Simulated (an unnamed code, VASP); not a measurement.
# W4N (N/W(110)): VASP beside the unnamed code, part 2 of 2

Wanted: the spread between two codes on one cell, functional and k mesh. Of the first pair: The structure shown is the start of the unnamed-code relaxation below; VASP solves that cell, so the two are compared at the walk's first step.

VASP 6.6.1 and the unnamed code.

So far. Step 4 (Differences): The forces differ by 71 meV/Å r.m.s., which is 4.4 % of the r.m.s. force of 1.621 eV/Å (both taken over all components). Where the cell holds vacuum, a pressure given here is an average over it and none of the material. Step 6 (unnamed code: relaxation, PBE): This is the run of step 2 again, met here at its other cell.

## Step 7: VASP: single point, PBE, relaxed atoms in a fixed cell, pair 2

Level of this step: PBE, no spin polarisation; plane waves and PAW (W, N) (VASP).

The same cell, functional, mesh and smearing now go to VASP, with its own data sets.

Input file INCAR:

```
SYSTEM = W4N
PREC = Accurate
ENCUT = 520
EDIFF = 1E-06
NELM = 120
ISMEAR = -1
SIGMA = 0.1
LREAL = .FALSE.
ALGO = Normal
GGA = PE
NBANDS = 20
LASPH = .TRUE.
LORBIT = 11
LWAVE = .FALSE.
LCHARG = .FALSE.
ISIF = 2
LDIPOL = .TRUE.
IDIPOL = 3
DIPOL = 0.5 0.5 0.503
LVHAR = .TRUE.
GGA_COMPAT = .FALSE.
NELMDL = -8
KPAR = 4
```

Input file POSCAR:

```
W4N
1.0
    2.2344574285     -1.5800000000      0.0000000000
    2.2344574285      1.5800000000      0.0000000000
    0.0000000000      0.0000000000     26.5566077499
W N
4 1
Direct
    0.0000000000      0.0000000000      0.3388987059
    0.5000000000      0.5000000000      0.4230381205
    0.0019086309      0.0019086309      0.5085218064
    0.5141829204      0.5141829204      0.5961427701
    0.8926733230      0.8926733230      0.6359790181
```

Input file KPOINTS:

```
Automatic mesh
0
Gamma
12 12 1
0 0 0
```

Potentials, in the order of the species: W and N (PBE family, release 64).

On the command line:

```
$ mpirun -np 4 vasp_std
```

Numbers of over 12 decimals in the logs are rounded to 6 here.

What it wrote:

```text
[... set-up lines as in an earlier step ...]
 entering main loop
       N       E                     dE             d eps       ncg     rms          rms(c)
DAV:   1     0.174609338338E+03    0.17461E+03   -0.11073E+04  1720   0.113E+03
DAV:   2    -0.427638111729E+02   -0.21737E+03   -0.21010E+03  2564   0.269E+02
DAV:   3    -0.632229301127E+02   -0.20459E+02   -0.19810E+02  2132   0.847E+01
DAV:   4    -0.642182037329E+02   -0.99527E+00   -0.98113E+00  2784   0.178E+01
[...]
DAV:  45    -0.583696506363E+02   -0.34724E-05   -0.88219E-07  1116   0.687E-03    0.576E-03
DAV:  46    -0.583696535597E+02   -0.29234E-05   -0.52717E-07  1064   0.458E-03    0.298E-03
DAV:  47    -0.583696541208E+02   -0.56111E-06   -0.15767E-07   980   0.302E-03
   1 F= -.58369654E+02 E0= -.58321810E+02  d E =-.956886E-01
```

From OUTCAR (step 7):

```text
  Total        4.2286106      0.4428567     -1.7046397      0.0000000      0.0000000      0.0385704
  in kB       36.1307115      3.7839208    -14.5650312      0.0000000      0.0000000      0.3295586
  external PRESSURE =       8.4498670 kB  Pullay stress =       0.0000000 kB

 POSITION                                       TOTAL-FORCE (eV/Angst)
 -----------------------------------------------------------------------------------
      0.00000      0.00000      9.00000        -0.000931      0.000000      0.601510
      2.23446      0.00000     11.23446        -0.001541      0.000000     -0.459284
      0.00853      0.00000     13.50461         0.003183      0.000000     -0.044146
      2.29784      0.00000     15.83153        -0.030757      0.000000     -0.330464
      3.98928      0.00000     16.88945         0.030046      0.000000      0.232384
 -----------------------------------------------------------------------------------
    total drift:                                0.000283      0.000000      0.000248

  FREE ENERGIE OF THE ION-ELECTRON SYSTEM (eV)
  ---------------------------------------------------
  free  energy   TOTEN  =       -58.3696541208 eV

  energy  without entropy=      -58.2739655302  energy(sigma->0) =      -58.32180983

[... 2 parts as in an earlier step ...]

[... 1 further part left out ...]
[key lines of the parts left out:]
E-fermi :  -0.7521
```

## Step 8: Differences

What differs besides the data sets and the points named for the pairs above, as far as they apply: the data sets hold 61 valence electrons in the unnamed code (on its default PAW (the set named soft_2) files) and 29 in VASP. Total energies have different zeros and are not compared.

Compared:

| quantity | unnamed code | VASP | difference |
| --- | --- | --- | --- |
| work function, lower of the two faces (eV) | 4.85 | 4.87 | -0.01 |
| work function, higher of the two faces (eV) | 6.50 | 6.52 | -0.02 |

Forces (eV/Å; atoms numbered as in POSCAR):

| atom | unnamed code x, y, z | VASP x, y, z |
| --- | --- | --- |
| W1 | -0.001, 0.000, 0.420 | -0.001, 0.000, 0.602 |
| W2 | -0.002, 0.000, -0.420 | -0.002, 0.000, -0.459 |
| W3 | 0.005, 0.000, -0.001 | 0.003, 0.000, -0.044 |
| W4 | -0.001, 0.000, 0.002 | -0.031, 0.000, -0.330 |
| N5 | -0.001, 0.000, -0.002 | 0.030, 0.000, 0.232 |

The forces differ by 117 meV/Å r.m.s., which is 52.5 % of the r.m.s. force of 0.222 eV/Å (both taken over all components). Where the cell holds vacuum, a pressure given here is an average over it and none of the material.

## Step 9: unnamed code: relaxation, PBE

This run makes the geometry at which the two programs are then compared. This pair takes another composition, W16N, with 17 atoms.

The structure compared here is the end of the unnamed-code relaxation.

Input file input.yaml:

```yaml
crystal:
  lattice:
    - [4.468914857, -3.16, 0.0]
    - [4.468914857, 3.16, 0.0]
    - [0.0, 0.0, 26.5566077499]
  atoms:
    - { symbol: W, position: [0.0, 0.0, 0.3388987059] }
    - { symbol: W, position: [0.25, 0.25, 0.4230381205] }
    - { symbol: W, position: [0.0, 0.0, 0.5086038405] }
    - { symbol: W, position: [0.25, 0.25, 0.5911508627] }
    - { symbol: W, position: [0.0, 0.5, 0.3388987059] }
    - { symbol: W, position: [0.25, 0.75, 0.4230381205] }
    - { symbol: W, position: [0.0, 0.5, 0.5086038405] }
    - { symbol: W, position: [0.25, 0.75, 0.5911508627] }
    - { symbol: W, position: [0.5, 0.0, 0.3388987059] }
    - { symbol: W, position: [0.75, 0.25, 0.4230381205] }
    - { symbol: W, position: [0.5, 0.0, 0.5086038405] }
    - { symbol: W, position: [0.75, 0.25, 0.5911508627] }
    - { symbol: W, position: [0.5, 0.5, 0.3388987059] }
    - { symbol: W, position: [0.75, 0.75, 0.4230381205] }
    - { symbol: W, position: [0.5, 0.5, 0.5086038405] }
    - { symbol: W, position: [0.75, 0.75, 0.5911508627] }
    - { symbol: "N", position: [0.42, 0.42, 0.6611012941] }
kpoints:
  mp_grid: { grid: [6, 6, 1] }
hamiltonian:
  xc: pbe
scf:
  occupations: { method: fermi_dirac, width: 0.1 }
  convergence: { dr2_threshold: 1.0e-08 }
efield:
  axis: 3
  dipole_correction: true
  ramp_position: 0.97
  ramp_width: 0.06
relax:
  f_tol: 0.02
  max_steps: 60
  constraints: [{ sites: [0, 1, 4, 5, 8, 9, 12, 13] }]
output:
  dos: { projected: true, e_range: [-8, 4] }
  write_potential: true
  write_density: true
  volumetric_format: npy
  elf: true
```

On the command line:

```
$ dft run input.yaml --threads 4 --pin off --max-ram 16384MiB --backend cpu --events-out ev --progress --plain --runs-dir out
```

What it wrote:

```text
[...]
Crystal: 17 atoms, lattice volume = 750.053 Å³
Basis set: ecut = 420 eV, 14645 PW (Γ), exchange–correlation on 80×80×360 points (8 copies of the dense FFT grid, shifted against one another)
Bands: 138, of which v1, the nominal top of the filled ones, is band 115 counted from 1 (114 counted from 0)
Symmetry: 2 space group operations
[...]
k-points: 13 of 36 (time reversal used)
[...]
- { symbol: W, position: [0.250000, 0.75, 0.4230381205] }
    - { symbol: W, position: [0.000755833, 0.499814, 0.509359] }
    - { symbol: W, position: [0.247527, 0.752664, 0.593106] }
[...]
- { symbol: W, position: [0.5, 0.5, 0.338899] }
    - { symbol: W, position: [0.75, 0.75, 0.4230381205] }
    - { symbol: W, position: [0.500070, 0.500070, 0.508284] }
    - { symbol: W, position: [0.756025, 0.756025, 0.590395] }
    - { symbol: N, position: [0.468819, 0.468819, 0.634844] }
[key lines of the parts left out:]
Fermi energy:    4.569021 eV
Dipole field:    D = -0.003942 V/Å  (p = -0.016339 e·Å, saw-weighted, corrected)
Work function:   Φ+ = 5.0091 eV   Φ− = 4.9044 eV
```

Run time: 8 min. Hardware: 4 threads of Arm Neoverse V1, shared host; peak memory 2.9 GiB.

## Step 10: VASP: single point, PBE, relaxed atoms in a fixed cell, pair 3

The same cell, functional, mesh and smearing now go to VASP, with its own data sets.

INCAR: that of step 7 with these lines changed.

```diff
@@ -1,2 +1,2 @@
-SYSTEM = W4N
+SYSTEM = W16N
 PREC = Accurate
@@ -10,3 +10,3 @@
 GGA = PE
-NBANDS = 20
+NBANDS = 67
 LASPH = .TRUE.
@@ -18,3 +18,3 @@
 IDIPOL = 3
-DIPOL = 0.5 0.5 0.503
+DIPOL = 0.5 0.5 0.476
 LVHAR = .TRUE.
```

Input file POSCAR:

```
W16N
1.0
    4.4689148570     -3.1600000000      0.0000000000
    4.4689148570      3.1600000000      0.0000000000
    0.0000000000      0.0000000000     26.5566077499
W N
16 1
Direct
    0.0000000000      0.0000000000      0.3388987059
    0.2500000000      0.2500000000      0.4230381205
    0.0009284476      0.0009284476      0.5068683427
    0.2479338972      0.2479338972      0.5922108405
    0.0000000000      0.5000000000      0.3388987059
    0.2500000000      0.7500000000      0.4230381205
    0.0007558326      0.4998137383      0.5093587332
    0.2475272836      0.7526638010      0.5931055678
    0.5000000000      0.0000000000      0.3388987059
    0.7500000000      0.2500000000      0.4230381205
    0.4998137383      0.0007558326      0.5093587332
    0.7526638010      0.2475272836      0.5931055678
    0.5000000000      0.5000000000      0.3388987059
    0.7500000000      0.7500000000      0.4230381205
    0.5000695394      0.5000695394      0.5082840440
    0.7560252302      0.7560252302      0.5903952061
    0.4688185473      0.4688185473      0.6348444891
```

Input file KPOINTS:

```
Automatic mesh
0
Gamma
6 6 1
0 0 0
```

On the command line:

```
$ mpirun -np 4 vasp_std
```

What it wrote:

```text
[banner, memory and clock lines left out]
running    4 mpi-ranks, on    1 nodes
[...]
|                                                                             |
|               ----> ADVICE to this user running VASP <----                  |
|                                                                             |
|     You have a (more or less) 'large supercell' and for larger cells it     |
|     might be more efficient to use real-space projection operators.         |
|     Therefore, try LREAL= Auto in the INCAR file.                           |
|     Mind: For very accurate calculation, you might also keep the            |
|     reciprocal projection scheme (i.e. LREAL=.FALSE.).                      |
|                                                                             |

 LDA part: xc-table for (Slater+PW92), standard interpolation
 POSCAR, INCAR and KPOINTS ok, starting setup
[...]
entering main loop
       N       E                     dE             d eps       ncg     rms          rms(c)
DAV:   1     0.570556689179E+03    0.57056E+03   -0.37191E+04  1742   0.119E+03
DAV:   2    -0.135612680955E+03   -0.70617E+03   -0.67011E+03  2513   0.262E+02
DAV:   3    -0.215596666171E+03   -0.79984E+02   -0.77298E+02  2057   0.865E+01
DAV:   4    -0.221504119395E+03   -0.59075E+01   -0.57956E+01  2836   0.204E+01
[...]
DAV:  33    -0.207128947768E+03   -0.31072E-05   -0.70146E-06  2116   0.788E-03    0.304E-02
DAV:  34    -0.207128958903E+03   -0.11135E-04   -0.27959E-06  1692   0.551E-03    0.266E-02
DAV:  35    -0.207128958138E+03    0.76468E-06   -0.10950E-06  1292   0.394E-03
   1 F= -.20712896E+03 E0= -.20695373E+03  d E =-.350455E+00
```

Hardware: 4 MPI ranks of Intel Xeon 6975P-C (Granite Rapids), shared host.

Parts of OUTCAR (step 10):

```text
  Total      -11.7945118    -15.8125007     -7.6593115      0.0000000      0.0000000     -0.0457441
  in kB      -25.1940968    -33.7768685    -16.3609514      0.0000000      0.0000000     -0.0977133
  external PRESSURE =     -25.1106389 kB  Pullay stress =       0.0000000 kB

 POSITION                                       TOTAL-FORCE (eV/Angst)
 -----------------------------------------------------------------------------------
      0.00000      0.00000      9.00000        -0.005986      0.000000      0.554639
      2.23446      0.00000     11.23446         0.128381      0.000000     -0.514904
      0.00830      0.00000     13.46070         0.011974      0.000000     -0.008854
      2.21599      0.00000     15.72711        -0.063953      0.000000     -0.181173
      2.23446      1.58000      9.00000         0.006426     -0.011449      0.623546
      4.46891      1.58000     11.23446        -0.010605      0.094539     -0.310500
      2.23700      1.57702     13.52684        -0.005106      0.006199      0.087184
      4.46977      1.59623     15.75087         0.008961      0.182117     -0.240316
      2.23446     -1.58000      9.00000         0.006426      0.011449      0.623546
      4.46891     -1.58000     11.23446        -0.010605     -0.094539     -0.310500
      2.23700     -1.57702     13.52684        -0.005106     -0.006199      0.087184
      4.46977     -1.59623     15.75087         0.008961     -0.182117     -0.240316
      4.46891      0.00000      9.00000         0.003930      0.000000      0.396983
      6.70337      0.00000     11.23446        -0.121940      0.000000     -0.531829
[...]
-----------------------------------------------------------------------------------
    total drift:                                0.000331     -0.000000     -0.000261

  FREE ENERGIE OF THE ION-ELECTRON SYSTEM (eV)
  ---------------------------------------------------
  free  energy   TOTEN  =      -207.1289581379 eV

  energy  without entropy=     -206.7785035266  energy(sigma->0) =     -206.95373083

[... 3 further parts left out ...]
[key lines of the parts left out:]
E-fermi :  -0.4804
```

## Step 11: Comparison

What differs besides the data sets and the points named for the pairs above, as far as they apply: the data sets hold 229 valence electrons in the unnamed code (on its default PAW (the set named soft_2) files) and 101 in VASP. Total energies have different zeros and are not compared.

The two programs side by side:

| quantity | unnamed code | VASP | difference |
| --- | --- | --- | --- |
| work function, lower of the two faces (eV) | 4.90 | 4.92 | -0.01 |
| work function, higher of the two faces (eV) | 5.01 | 5.03 | -0.02 |

Forces on 10 of the 17 atoms, those with the largest forces and the largest differences (eV/Å; atoms numbered as in POSCAR):

| atom | unnamed code x, y, z | VASP x, y, z |
| --- | --- | --- |
| W1 | -0.006, 0.000, 0.379 | -0.006, 0.000, 0.555 |
| W2 | 0.128, 0.000, -0.457 | 0.128, 0.000, -0.515 |
| W5 | 0.006, -0.012, 0.444 | 0.006, -0.011, 0.624 |
| W8 | 0.002, 0.005, -0.006 | 0.009, 0.182, -0.240 |
| W9 | 0.006, 0.012, 0.444 | 0.006, 0.011, 0.624 |
| W10 | -0.011, -0.087, -0.281 | -0.011, -0.095, -0.310 |
| W12 | 0.002, -0.005, -0.006 | 0.009, -0.182, -0.240 |
| W13 | 0.004, 0.000, 0.223 | 0.004, 0.000, 0.397 |
| W14 | -0.122, 0.000, -0.473 | -0.122, 0.000, -0.532 |
| W16 | 0.003, 0.000, -0.006 | 0.095, 0.000, -0.215 |

The forces differ by 93 meV/Å r.m.s., which is 43.2 % of the r.m.s. force of 0.215 eV/Å (both taken over all components). VASP's last cycles still show a density residual of 3e-03, so its state may not be settled. Where the cell holds vacuum, a pressure given here is an average over it and none of the material.

## Step 12: Summary of results

```json
{
 "r.m.s. force difference (single point, PBE, start cell, pair 1)": "4.4 % of the r.m.s. force",
 "r.m.s. force difference (single point, PBE, relaxed atoms in a fixed cell, pair 2)": "52 % of the r.m.s. force",
 "r.m.s. force difference (single point, PBE, relaxed atoms in a fixed cell, pair 3)": "43 % of the r.m.s. force"
}
```

**Reading.** The r.m.s. force difference is 52 % of the r.m.s. force (single point, PBE, relaxed atoms in a fixed cell, pair 2), beyond the 3 % picked in this series as the mark of a large difference. The data sets hold unlike numbers of valence electrons (61 in the unnamed code and 29 in VASP and 229 in the unnamed code and 101 in VASP), so part of the differences may come from the potentials. Single point, PBE, start cell, pair 1, VASP with the data sets W_sv and N: r.m.s. force difference goes from 71 to 11 meV/Å. What causes the difference of the single point, PBE, relaxed atoms in a fixed cell, pair 2 pair stays open here. What causes the difference of the single point, PBE, relaxed atoms in a fixed cell, pair 3 pair stays open here. 1 further pair of this series is not shown here. How closely two codes agree says nothing of how well the functional describes the real material.

[Lines on the potential files, build, host, timing and source positions are cut from VASP's logs without a mark.]

[Logs are printed without paths, hosts, clocks, repeated set-up lines and the standing remarks that a program may print on its own settings, such as how far it seeks lower states.]

[Hosts, paths, dates, database ids (printed as entryN), source tags and the programs' standing remarks are cut or masked in the printed files.]

[VASP runs that did not converge can be left out without a line of their own.]
